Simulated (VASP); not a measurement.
The input files of a VASP run:

POSCAR:
```
NbB2
1
    3.1110900000     0.0000000000     0.0000000000
   -1.5555450000     2.6942830000     0.0000000000
    0.0000000000     0.0000000000     3.3452100000
Nb B
1 2
Direct
  0.0000000000   0.0000000000   0.0000000000
  0.3333330000   0.6666670000   0.5000000000
  0.6666670000   0.3333330000   0.5000000000
```

**INCAR**
```
SYSTEM = NbB2
PREC = Accurate
ENCUT = 520
EDIFF = 1E-6
NELM = 100
ALGO = Normal
LREAL = .FALSE.
LASPH = .TRUE.
ISMEAR = 1
SIGMA = 0.1
LMAXMIX = 4
LWAVE = .FALSE.
LCHARG = .FALSE.
ISIF = 2
METAGGA = R2SCAN
LEPSILON = .TRUE.
```

### KPOINTS
```
Automatic mesh
0
Gamma
9 9 7
0 0 0
```

POTCAR, in this order: Nb_sv B (PBE.64 set). Program: vasp_std.

What VASP printed:

File standard output:
```
 POSCAR found type information on POSCAR NbB
 POSCAR found :  2 types and       3 ions
 Reading from existing POTCAR
 Reading from existing POTCAR

 -----------------------------------------------------------------------------
|                                                                             |
|               ----> ADVICE to this user running VASP <----                  |
|                                                                             |
|     You enforced a specific xc type in the INCAR file but a different       |
|     type was found in the POTCAR file.                                      |
|     I HOPE YOU KNOW WHAT YOU ARE DOING!                                     |
|                                                                             |
 -----------------------------------------------------------------------------

 LDA part: xc-table for (None), standard interpolation
 POSCAR, INCAR and KPOINTS ok, starting setup
 WAVECAR not read
 entering main loop
       N       E                     dE             d eps       ncg     rms          rms(c)
DAV:   1     0.129608716972E+03    0.12961E+03   -0.10263E+04  1248   0.147E+03
DAV:   2    -0.418122927933E+02   -0.17142E+03   -0.16709E+03  1498   0.500E+02
DAV:   3    -0.508191017809E+02   -0.90068E+01   -0.87931E+01  2050   0.904E+01
DAV:   4    -0.511727027119E+02   -0.35360E+00   -0.35317E+00  1739   0.173E+01
DAV:   5    -0.511888429157E+02   -0.16140E-01   -0.16139E-01  2156   0.327E+00    0.134E+01
DAV:   6    -0.417085492851E+02    0.94803E+01   -0.12308E+01  2056   0.395E+01    0.256E+00
DAV:   7    -0.417725618344E+02   -0.64013E-01   -0.34066E-01  1493   0.566E+00    0.143E+00
DAV:   8    -0.417884449853E+02   -0.15883E-01   -0.43076E-02  2205   0.232E+00    0.255E-01
DAV:   9    -0.417891168990E+02   -0.67191E-03   -0.26360E-03  1792   0.542E-01    0.113E-01
DAV:  10    -0.417892171008E+02   -0.10020E-03   -0.41696E-04  1674   0.242E-01    0.381E-02
DAV:  11    -0.417892234956E+02   -0.63948E-05   -0.24473E-05  1887   0.633E-02    0.183E-02
DAV:  12    -0.417892239340E+02   -0.43837E-06   -0.65825E-06  1790   0.324E-02
   1 F= -.41789224E+02 E0= -.41788982E+02  d E =-.726246E-03

 -----------------------------------------------------------------------------
|                                                                             |
|     EEEEEEE  RRRRRR   RRRRRR   OOOOOOO  RRRRRR      ###     ###     ###     |
|     E        R     R  R     R  O     O  R     R     ###     ###     ###     |
|     E        R     R  R     R  O     O  R     R     ###     ###     ###     |
|     EEEEE    RRRRRR   RRRRRR   O     O  RRRRRR       #       #       #      |
|     E        R   R    R   R    O     O  R   R                               |
|     E        R    R   R    R   O     O  R    R      ###     ###     ###     |
|     EEEEEEE  R     R  R     R  OOOOOOO  R     R     ###     ###     ###     |
|                                                                             |
|     You have switched on METAGGA and linear-response routines. This         |
|     combination is currently not supported. If you have selected            |
|     LEPSILON=.TRUE., you can try using LCALCEPS=.TRUE. instead. In all      |
|     other cases, VASP will stop. SOOO sorry...                              |
|                                                                             |
|       ---->  I REFUSE TO CONTINUE WITH THIS SICK JOB ... BYE!!! <----       |
|                                                                             |
 -----------------------------------------------------------------------------
```

Question: From input and log, find the fault in this run and mend it.

Answer: The cause: LEPSILON was set with a meta-GGA. VASP stops with an error: You have switched on METAGGA and linear-response routines. This combination is currently not supported. If you have selected LEPSILON=.TRUE., you can try using LCALCEPS=.TRUE. instead. In all other cases, VASP will stop. SOOO sorry... ----> I REFUSE TO CONTINUE WITH THIS SICK JOB ... BYE!!! <---- To mend it, use a GGA with LEPSILON, or finite fields (LCALCEPS) with the meta-GGA. The plain static run on this cell (PBE GGA, plane waves, VASP's PBE PAW potentials (set 64)) converges, and its OSZICAR ends with
```
   1 F= -.25821958E+02 E0= -.25821759E+02  d E =-.596357E-03
```

The structure comes from a computed database's NbB2 entry (P6/mmm); how it stands against other phases isn't given here. The cell was not relaxed at this level. The electron count is odd and the run is not spin-polarised, which forces a metal.
